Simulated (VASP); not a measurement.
Computed with PBE GGA with D3 dispersion (Becke-Johnson damping), VASP's PBE PAW potentials (set 64) (plane waves; VASP).

A VASP calculation is set up with these files.

**KPOINTS**
```
Regular mesh
0
G
 4 4 1
```

POSCAR:
```
Sb slab of WS2/Sb
1.0
  8.3341170000   0.0000000000   0.0000000000
 -4.1670580000   7.2175570000   0.0000000000
  0.0000000000   0.0000000000  20.2630900000
Sb
16
Direct
  0.0000000000   0.0000000000   0.3701310000
  0.1666670000   0.3333330000   0.4444740000
  0.3333330000   0.1666670000   0.5555260000
  0.0000000000   0.0000000000   0.6298690000
  0.0000000000   0.5000000000   0.3701310000
  0.1666670000   0.8333330000   0.4444740000
  0.3333330000   0.6666670000   0.5555260000
  0.0000000000   0.5000000000   0.6298690000
  0.5000000000   0.0000000000   0.3701310000
  0.6666670000   0.3333330000   0.4444740000
  0.8333330000   0.1666670000   0.5555260000
  0.5000000000   0.0000000000   0.6298690000
  0.5000000000   0.5000000000   0.3701310000
  0.6666670000   0.8333330000   0.4444740000
  0.8333330000   0.6666670000   0.5555260000
  0.5000000000   0.5000000000   0.6298690000
```

**INCAR**
```
! general
SYSTEM   =  Sb slab of WS2/Sb
PREC     =  Normal
ENCUT    =  350   ! plane-wave cut-off (eV)
LREAL    =  Auto   ! projection in real space or not
LASPH    =  .TRUE.
SYMPREC  =  1E-4

! electronic loop
EDIFF    =  1E-5   ! SCF stop (eV)
NELM     =  100   ! most electronic steps
NELMIN   =  4
ALGO     =  Normal   ! blocked Davidson
LMAXMIX  =  4

! smearing
ISMEAR   =  1   ! Methfessel-Paxton
SIGMA    =  0.1

! functional
GGA      =  PE   ! PBE
IVDW     =  12

! ions
IBRION   =  2
NSW      =  70
ISIF     =  2   ! forces and stress, cell fixed
EDIFFG   =  -0.03

! output
LWAVE    =  .TRUE.
LCHARG   =  .FALSE.

! other
LDIPOL   =  .TRUE.
IDIPOL   =  3
DIPOL    =  0.5 0.5 0.5
```

POTCAR, in this order: Sb (PBE.64 set). Program: vasp_std.

The resulting files:

### OSZICAR
```
...
DAV:  14    -0.645395618410E+02   -0.79348E-04   -0.27897E-05   350   0.122E-02    0.399E-03
DAV:  15    -0.645396037679E+02   -0.41927E-04   -0.32585E-06   309   0.546E-03    0.255E-03
DAV:  16    -0.645396653544E+02   -0.61587E-04   -0.49234E-06   326   0.429E-03    0.184E-03
DAV:  17    -0.645397131741E+02   -0.47820E-04   -0.14993E-06   293   0.337E-03    0.194E-03
DAV:  18    -0.645397229479E+02   -0.97738E-05   -0.51328E-07   277   0.167E-03
   1 F= -.70157951E+02 E0= -.70158894E+02  d E =-.701580E+02
       N       E                     dE             d eps       ncg     rms          rms(c)
DAV:   1    -0.647621232717E+02   -0.22241E+00   -0.51951E+00   418   0.808E+00    0.951E-01
DAV:   2    -0.647855074960E+02   -0.23384E-01   -0.40249E-01   478   0.187E+00    0.258E-01
DAV:   3    -0.647855829625E+02   -0.75467E-04   -0.14202E-02   550   0.419E-01    0.136E-01
DAV:   4    -0.647853854411E+02    0.19752E-03   -0.13437E-03   510   0.114E-01    0.749E-02
DAV:   5    -0.647852584166E+02    0.12702E-03   -0.30386E-04   502   0.551E-02    0.219E-02
DAV:   6    -0.647852494297E+02    0.89870E-05   -0.33038E-05   413   0.194E-02
   2 F= -.70388935E+02 E0= -.70389849E+02  d E =-.230983E+00
       N       E                     dE             d eps       ncg     rms          rms(c)
DAV:   1    -0.647993920210E+02   -0.14134E-01   -0.36319E-01   420   0.212E+00    0.258E-01
DAV:   2    -0.648010223910E+02   -0.16304E-02   -0.28164E-02   469   0.494E-01    0.625E-02
DAV:   3    -0.648010065828E+02    0.15808E-04   -0.99338E-04   566   0.112E-01    0.343E-02
DAV:   4    -0.648009805980E+02    0.25985E-04   -0.92091E-05   510   0.296E-02    0.198E-02
DAV:   5    -0.648009648101E+02    0.15788E-04   -0.20928E-05   333   0.153E-02    0.560E-03
DAV:   6    -0.648009680875E+02   -0.32774E-05   -0.42534E-06   277   0.755E-03
   3 F= -.70400746E+02 E0= -.70401680E+02  d E =-.242795E+00
       N       E                     dE             d eps       ncg     rms          rms(c)
DAV:   1    -0.648013234916E+02   -0.35868E-03   -0.33601E-03   444   0.202E-01    0.243E-02
DAV:   2    -0.648013385073E+02   -0.15016E-04   -0.26513E-04   470   0.478E-02    0.560E-03
DAV:   3    -0.648013368954E+02    0.16119E-05   -0.70850E-06   285   0.111E-02    0.304E-03
DAV:   4    -0.648013365682E+02    0.32714E-06   -0.27279E-06   277   0.653E-03
   4 F= -.70400740E+02 E0= -.70401676E+02  d E =-.242788E+00
       N       E                     dE             d eps       ncg     rms          rms(c)
DAV:   1    -0.648157603313E+02   -0.14423E-01   -0.11502E-01   393   0.115E+00    0.855E-02
DAV:   2    -0.648164660651E+02   -0.70573E-03   -0.81497E-03   454   0.257E-01    0.319E-02
DAV:   3    -0.648164319136E+02    0.34151E-04   -0.33349E-04   524   0.638E-02    0.202E-02
DAV:   4    -0.648164353341E+02   -0.34205E-05   -0.44047E-05   397   0.209E-02
   5 F= -.70407753E+02 E0= -.70408683E+02  d E =-.701372E-02
       N       E                     dE             d eps       ncg     rms          rms(c)
DAV:   1    -0.648547336240E+02   -0.38302E-01   -0.10299E+00   392   0.344E+00    0.249E-01
DAV:   2    -0.648610843013E+02   -0.63507E-02   -0.73008E-02   453   0.767E-01    0.986E-02
DAV:   3    -0.648608292724E+02    0.25503E-03   -0.30248E-03   510   0.192E-01    0.615E-02
DAV:   4    -0.648608654956E+02   -0.36223E-04   -0.43344E-04   526   0.644E-02    0.373E-02
DAV:   5    -0.648608716190E+02   -0.61235E-05   -0.22580E-05   325   0.185E-02
   6 F= -.70427966E+02 E0= -.70428878E+02  d E =-.272261E-01
       N       E                     dE             d eps       ncg     rms          rms(c)
DAV:   1    -0.649056556354E+02   -0.44790E-01   -0.41134E+00   392   0.687E+00    0.473E-01
DAV:   2    -0.649311842235E+02   -0.25529E-01   -0.29311E-01   441   0.153E+00    0.200E-01
DAV:   3    -0.649301778595E+02    0.10064E-02   -0.12159E-02   522   0.388E-01    0.124E-01
DAV:   4    -0.649303364022E+02   -0.15854E-03   -0.17508E-03   526   0.130E-01    0.745E-02
DAV:   5    -0.649303661179E+02   -0.29716E-04   -0.10467E-04   468   0.378E-02    0.252E-02
DAV:   6    -0.649303740324E+02   -0.79144E-05   -0.24916E-05   290   0.198E-02
   7 F= -.70449183E+02 E0= -.70450062E+02  d E =-.484436E-01
       N       E                     dE             d eps       ncg     rms          rms(c)
DAV:   1    -0.649252105156E+02    0.51556E-02   -0.16337E+01   392   0.136E+01    0.884E-01
DAV:   2    -0.650289612158E+02   -0.10375E+00   -0.11869E+00   441   0.305E+00    0.424E-01
DAV:   3    -0.650246054739E+02    0.43557E-02   -0.49332E-02   529   0.773E-01    0.270E-01
DAV:   4    -0.650250937711E+02   -0.48830E-03   -0.71494E-03   501   0.259E-01    0.162E-01
DAV:   5    -0.650252165337E+02   -0.12276E-03   -0.50266E-04   488   0.838E-02    0.433E-02
DAV:   6    -0.650252505787E+02   -0.34045E-04   -0.12436E-04   470   0.391E-02    0.176E-02
DAV:   7    -0.650252617156E+02   -0.11137E-04   -0.38305E-05   357   0.192E-02    0.739E-03
DAV:   8    -0.650252688687E+02   -0.71531E-05   -0.82715E-06   245   0.895E-03
   8 F= -.70448382E+02 E0= -.70449348E+02  d E =-.476421E-01
       N       E                     dE             d eps       ncg     rms          rms(c)
DAV:   1    -0.649603075171E+02    0.64954E-01   -0.41587E+00   392   0.686E+00    0.535E-01
DAV:   2    -0.649857123290E+02   -0.25405E-01   -0.29023E-01   441   0.152E+00    0.192E-01
DAV:   3    -0.649848759853E+02    0.83634E-03   -0.12256E-02   530   0.384E-01    0.122E-01
DAV:   4    -0.649850495166E+02   -0.17353E-03   -0.15931E-03   476   0.126E-01    0.763E-02
DAV:   5    -0.649851021811E+02   -0.52664E-04   -0.12224E-04   516   0.391E-02    0.291E-02
DAV:   6    -0.649851204600E+02   -0.18279E-04   -0.37762E-05   340   0.234E-02    0.466E-03
DAV:   7    -0.649851208564E+02   -0.39637E-06   -0.10182E-05   249   0.115E-02
   9 F= -.70456262E+02 E0= -.70457142E+02  d E =-.555222E-01
       N       E                     dE             d eps       ncg     rms          rms(c)
DAV:   1    -0.649949612286E+02   -0.98408E-02   -0.21652E-01   408   0.157E+00    0.110E-01
DAV:   2    -0.649962816992E+02   -0.13205E-02   -0.15217E-02   459   0.348E-01    0.446E-02
DAV:   3    -0.649962255384E+02    0.56161E-04   -0.65259E-04   539   0.882E-02    0.286E-02
DAV:   4    -0.649962327046E+02   -0.71662E-05   -0.87999E-05   452   0.294E-02
  10 F= -.70456370E+02 E0= -.70457261E+02  d E =-.556299E-01
       N       E                     dE             d eps       ncg     rms          rms(c)
DAV:   1    -0.649870037691E+02    0.92218E-02   -0.87833E-01   425   0.329E+00    0.389E-01
DAV:   2    -0.649914510603E+02   -0.44473E-02   -0.66747E-02   500   0.775E-01    0.834E-02
DAV:   3    -0.649914690483E+02   -0.17988E-04   -0.24331E-03   565   0.162E-01    0.508E-02
DAV:   4    -0.649914623620E+02    0.66863E-05   -0.19597E-04   500   0.445E-02    0.306E-02
DAV:   5    -0.649914726570E+02   -0.10295E-04   -0.73327E-05   474   0.268E-02    0.108E-02
DAV:   6    -0.649914818393E+02   -0.91823E-05   -0.61007E-06   271   0.892E-03
  11 F= -.70446174E+02 E0= -.70447108E+02  d E =0.101959E-01
       N       E                     dE             d eps       ncg     rms          rms(c)
DAV:   1    -0.649972781776E+02   -0.58055E-02   -0.45531E-01   426   0.237E+00    0.265E-01
DAV:   2    -0.649995247481E+02   -0.22466E-02   -0.34519E-02   508   0.558E-01    0.647E-02
DAV:   3    -0.649994967833E+02    0.27965E-04   -0.12798E-03   555   0.117E-01    0.385E-02
DAV:   4    -0.649994723054E+02    0.24478E-04   -0.11385E-04   476   0.341E-02    0.222E-02
DAV:   5    -0.649994548799E+02    0.17425E-04   -0.34568E-05   361   0.188E-02    0.751E-03
DAV:   6    -0.649994521594E+02    0.27205E-05   -0.47450E-06   263   0.837E-03
  12 F= -.70458074E+02 E0= -.70458973E+02  d E =-.170404E-02
```

**OUTCAR**
```
------------------------ aborting loop because EDIFF is reached ----------------------------------------
 Edisp (eV)   -5.45862
  FORCE on cell =-STRESS in cart. coord.  units (eV):
  Direction    XX          YY          ZZ          XY          YZ          ZX
  --------------------------------------------------------------------------------------
  Total       1.73038     1.73038    -0.56799     0.00000     0.00000     0.00000
  in kB       2.27456     2.27456    -0.74661     0.00000     0.00000     0.00000
  external pressure =        1.27 kB  Pullay stress =        0.00 kB
  volume of cell :     1218.86
      direct lattice vectors                 reciprocal lattice vectors
     8.334117000  0.000000000  0.000000000     0.119988716  0.069275510  0.000000000
    -4.167058000  7.217557000  0.000000000     0.000000000  0.138551036  0.000000000
     0.000000000  0.000000000 20.263090000     0.000000000  0.000000000  0.049350815
 POSITION                                       TOTAL-FORCE (eV/Angst)
 -----------------------------------------------------------------------------------
      0.00000      0.00000      7.36134         0.000000      0.000000      0.001212
      0.00000      2.40585      8.96308         0.000000     -0.000000     -0.002587
      2.08353      1.20293     11.30001        -0.000000     -0.000000      0.002587
     -4.16706      7.21756     12.90175        -0.000000      0.000000     -0.001212
     -2.08353      3.60878      7.36134        -0.000000      0.000000      0.001212
     -2.08352      6.01463      8.96308         0.000000      0.000000     -0.002587
     -0.00000      4.81171     11.30001        -0.000000      0.000000      0.002587
     -2.08353      3.60878     12.90175        -0.000000     -0.000000     -0.001212
      4.16706      0.00000      7.36134        -0.000000      0.000000      0.001212
      4.16706      2.40585      8.96308         0.000000      0.000000     -0.002587
      6.25058      1.20293     11.30001        -0.000000     -0.000000      0.002587
      4.16706      0.00000     12.90175        -0.000000     -0.000000     -0.001212
      2.08353      3.60878      7.36134         0.000000      0.000000      0.001212
      2.08353      6.01463      8.96308         0.000000      0.000000     -0.002587
      4.16705      4.81171     11.30001        -0.000000      0.000000      0.002587
      2.08353      3.60878     12.90175        -0.000000      0.000000     -0.001212
 -----------------------------------------------------------------------------------
    total drift:                                0.000000      0.000000      0.000000
  FREE ENERGIE OF THE ION-ELECTRON SYSTEM (eV)
  ---------------------------------------------------
  free  energy   TOTEN  =       -70.4580736098 eV

  energy  without entropy=      -70.4607717160  energy(sigma->0) =      -70.45897298

 reached required accuracy - stopping structural energy minimisation
```
(Selected blocks of OUTCAR.)

### CONTCAR
```
Sb slab of WS2/Sb
   1.00000000000000
     8.3341170000000009    0.0000000000000000    0.0000000000000000
    -4.1670579999999999    7.2175570000000002    0.0000000000000000
     0.0000000000000000    0.0000000000000000   20.2630899999999983
  Sb
    16
Direct
     0.0000000000000000    0.0000000000000000    0.3632882284428818
     0.1666669999999968    0.3333330000000032    0.4423350865883484
     0.3333330000000032    0.1666669999999968    0.5576649134116516
     0.0000000000000000    1.0000000000000000    0.6367117715571181
     0.0000000000000000    0.5000000000000000    0.3632882284428818
     0.1666669999999968    0.8333330000000032    0.4423350865883484
     0.3333330000000032    0.6666669999999968    0.5576649134116516
     0.0000000000000000    0.5000000000000000    0.6367117715571181
     0.5000000000000000    0.0000000000000000    0.3632882284428818
     0.6666669999999968    0.3333330000000032    0.4423350865883484
     0.8333330000000032    0.1666669999999968    0.5576649134116516
     0.5000000000000000    0.0000000000000000    0.6367117715571181
     0.5000000000000000    0.5000000000000000    0.3632882284428818
     0.6666669999999968    0.8333330000000032    0.4423350865883484
     0.8333330000000032    0.6666669999999968    0.5576649134116516
     0.5000000000000000    0.5000000000000000    0.6367117715571181
```

### OUTCAR
```
 val. band max:        0.3432085838   @ k =   0.2500   0.0000   0.0000

 cond. band min:       0.6784090161   @ k =   0.2500   0.0000   0.0000


 Fermi energy:         0.4268032613

 k-point     1 :       0.0000    0.0000    0.0000
  band No.  band energies     occupation
      1     -12.0409      2.00000
      2     -11.3048      2.00000
      3      -9.8751      2.00000
      4      -9.8751      2.00000
      5      -9.8751      2.00000
      6      -9.8081      2.00000
      7      -9.8081      2.00000
      8      -9.8081      2.00000
      9      -8.5776      2.00000
     10      -8.5776      2.00000
     11      -8.5776      2.00000
     12      -7.8429      2.00000
     13      -7.8429      2.00000
     14      -7.8429      2.00000
     15      -7.6464      2.00000
     16      -5.5968      2.00000
     17      -4.2688      2.00000
     18      -4.2687      2.00000
     19      -4.2687      2.00000
     20      -3.0443      2.00000
     21      -3.0443      2.00000
     22      -3.0443      2.00000
     23      -2.5263      2.00000
     24      -2.5263      2.00000
     25      -2.5263      2.00000
     26      -2.2664      2.00000
     27      -2.2664      2.00000
     28      -2.2664      2.00000
     29      -1.7064      2.00000
     30      -1.7064      2.00000
     31      -1.7064      2.00000
     32      -1.3972      2.00000
     33      -0.9878      2.00000
     34      -0.9878      2.00000
     35      -0.9878      2.00000
     36      -0.7840      2.00000
     37      -0.7840      2.00000
     38      -0.4842      2.00000
     39      -0.4841      2.00000
     40       0.2451      2.02758
     41       0.8504     -0.00000
     42       0.8933     -0.00000
     43       0.8933     -0.00000
     44       0.8933     -0.00000
     45       1.3600     -0.00000
     46       1.3600     -0.00000
     47       1.3600     -0.00000
     48       1.6904     -0.00000
     49       1.6904     -0.00000

 k-point     2 :       0.2500    0.0000    0.0000
...
```

Unless said otherwise, spin-orbit coupling is left out, though it shifts the bands of the heavy elements here.

The cell is a thin slab with vacuum, built from Sb (a7). Its in-plane lattice is compressed from that of bulk Sb to match WS2 and held fixed, so the energy, stress and bands are those of a strained slab. The band edges are taken from the 4×4×1 mesh only.
